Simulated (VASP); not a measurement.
**NiBO3: single point with PBEsol**

NiBO3:

```
O Ni B
1.0
     2.27118    3.93380    0.00000
    -2.27118    3.93380    0.00000
     0.00000   -2.62253    4.84454
O Ni B
6 2 2
Direct
  0.95163 0.25000 0.75000
  0.54837 0.95163 0.75000
  0.25000 0.54837 0.75000
  0.04837 0.75000 0.25000
  0.45163 0.04837 0.25000
  0.75000 0.45163 0.25000
  0.00000 0.00000 0.00000
  0.50000 0.50000 0.50000
  0.25000 0.25000 0.75000
  0.75000 0.75000 0.25000
```

The cell was built by a generator and needn't be a form met in nature.

```json
{
 "Program": "VASP 6.6.1",
 "Task": "single point",
 "Functional": "PBEsol",
 "Potentials or basis": "VASP PAW PBE potentials, release 64 (O, Ni, B)",
 "Cutoff": "520 eV",
 "k mesh": "7 × 7 × 7",
 "Occupations": "fermi-dirac, width 0.1 eV",
 "Spin": "no spin polarisation",
 "Dipole correction": "no",
 "Further INCAR settings": "ALGO = Fast; EDIFF = 1e-07; NBANDS = 42"
}
```

```yaml
Pressure: -5.5 GPa
Largest_force: 1.711 eV/Å
Band_gap_on_the_k_mesh: none (metal or under the smearing width)
```

Forces in eV/Å, atoms in the order of the input:
```
O   -0.856 -1.482  0.000
O    1.711  0.000  0.000
O   -0.856  1.482  0.000
O    0.856  1.482  0.000
O   -1.711  0.000  0.000
O    0.856 -1.482  0.000
Ni   0.000  0.000  0.000
Ni   0.000  0.000  0.000
B    0.000  0.000  0.000
B    0.000  0.000  0.000
```

Stress tensor (GPa, compression positive):
```
 -1.31   0.00   0.00
  0.00  -1.31   0.00
  0.00   0.00 -13.77
```

Levels at points of the mesh, in eV from the Fermi level:
| k point | band 27 | band 28 | band 29 | band 30 | band 31 | band 32 | band 33 | band 34 | band 35 | band 36 |
| --- | --- | --- | --- | --- | --- | --- | --- | --- | --- | --- |
| (0.00, 0.00, 0.00) | -1.11 | -1.10 | -1.10 | -0.90 | -0.25 | -0.25 | 1.10 | 1.10 | 5.67 | 5.85 |

It took 3.4 min on 1 thread of AMD EPYC 9R45 96-Core Processor (Zen 5), on a shared host, peak memory 0.27 GiB.

Caveat: the PAW data sets were made with another functional, which shifts forces and pressure a little; the run has no spin polarisation; semilocal functionals often make such compounds metallic where correlation or magnetic order opens a gap, which also shifts bond lengths. With open d or f shells a metallic result of PBEsol can be an artefact of self-interaction; +U or a hybrid may open a gap.
